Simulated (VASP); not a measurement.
Consider the following.

```
CELL_PARAMETERS angstrom
     -2.74165     2.74165     5.40500
      2.74165    -2.74165     5.40500
      2.74165     2.74165    -5.40500
ATOMIC_POSITIONS crystal
  Zn 0.75000 0.25000 0.50000
  Zn 0.00000 0.00000 0.00000
  Ge 0.25000 0.75000 0.50000
  Ge 0.50000 0.50000 0.00000
  P  0.12956 0.62500 0.00456
  P  0.37500 0.37956 0.50456
  P  0.62044 0.12500 0.99544
  P  0.87500 0.87044 0.49544
```

All values below come from PBEsol GGA, VASP's PBE PAW potentials (set 64) (plane waves; VASP). Run with 300 eV cut-off, 6×6×6 Γ-centred mesh, Fermi-Dirac smearing of 0.020 eV, potentials Zn Ge_d P.

At this cut-off the stress carries a Pulay error, which pulls relaxed volumes low.

Problem. Give the stress tensor in GPa (positive for a compressed cell).

Solution. 
```
-2.78   0.00   0.00
 0.00  -2.78   0.00
 0.00   0.00  -2.80
```
The pressure is its mean diagonal, -2.79 GPa.

The structure comes from a computed database's ZnGeP2 entry; how it stands against other phases isn't given here. The cell was not relaxed at this level.
